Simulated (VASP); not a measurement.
OSZICAR of a VASP run on TiO2 (space group Pbca):

OSZICAR:
```
       N       E                     dE             d eps       ncg     rms          rms(c)
DAV:   1     0.283509580677E+04    0.28351E+04   -0.81101E+04  1840   0.166E+03
DAV:   2     0.349701465770E+03   -0.24854E+04   -0.23678E+04  1851   0.557E+02
DAV:   3    -0.239857008530E+03   -0.58956E+03   -0.57322E+03  2216   0.240E+02
DAV:   4    -0.287313304199E+03   -0.47456E+02   -0.47332E+02  2584   0.753E+01
DAV:   5    -0.290794734938E+03   -0.34814E+01   -0.34802E+01  2909   0.159E+01    0.608E+01
DAV:   6    -0.227318406059E+03    0.63476E+02   -0.43457E+02  2568   0.977E+01    0.257E+01
DAV:   7    -0.225424947524E+03    0.18935E+01   -0.78251E+01  2624   0.335E+01    0.147E+01
DAV:   8    -0.225266909310E+03    0.15804E+00   -0.21619E+01  2547   0.214E+01    0.960E+00
DAV:   9    -0.224257381008E+03    0.10095E+01   -0.10712E+01  2557   0.143E+01    0.283E+00
DAV:  10    -0.224218460116E+03    0.38921E-01   -0.82747E-01  2791   0.346E+00    0.536E-01
DAV:  11    -0.224215712806E+03    0.27473E-02   -0.56226E-02  2461   0.874E-01    0.221E-01
DAV:  12    -0.224216182337E+03   -0.46953E-03   -0.39441E-03  2566   0.263E-01    0.143E-01
DAV:  13    -0.224216119185E+03    0.63152E-04   -0.32820E-03  2661   0.210E-01    0.883E-02
DAV:  14    -0.224216049505E+03    0.69680E-04   -0.46488E-04  2565   0.946E-02    0.529E-02
DAV:  15    -0.224216017846E+03    0.31660E-04   -0.41097E-04  2192   0.650E-02    0.156E-02
DAV:  16    -0.224216017945E+03   -0.99310E-07   -0.46060E-05  2456   0.271E-02    0.126E-02
DAV:  17    -0.224216019070E+03   -0.11248E-05   -0.48155E-06  1744   0.837E-03    0.546E-03
DAV:  18    -0.224216018612E+03    0.45804E-06   -0.10973E-06  1208   0.561E-03
   1 F= -.22421602E+03 E0= -.22421602E+03  d E =-.747271E-86
```

Which electronic solver shows in the log?

It is blocked Davidson (ALGO = Normal, or the opening steps of other solvers). The INCAR had ALGO = Normal.

Can the final energy be trusted as converged?

Self-consistency was reached. It stopped with EDIFF = 1E-6, NELM = 100 (PBEsol GGA, plane waves, VASP's PBE PAW potentials (set 64)).

The structure is brookite, from a computed database's TiO2 entry, in a stretched cell. Neither cell nor atoms were relaxed at this level, so the energy is not that of equilibrium brookite.
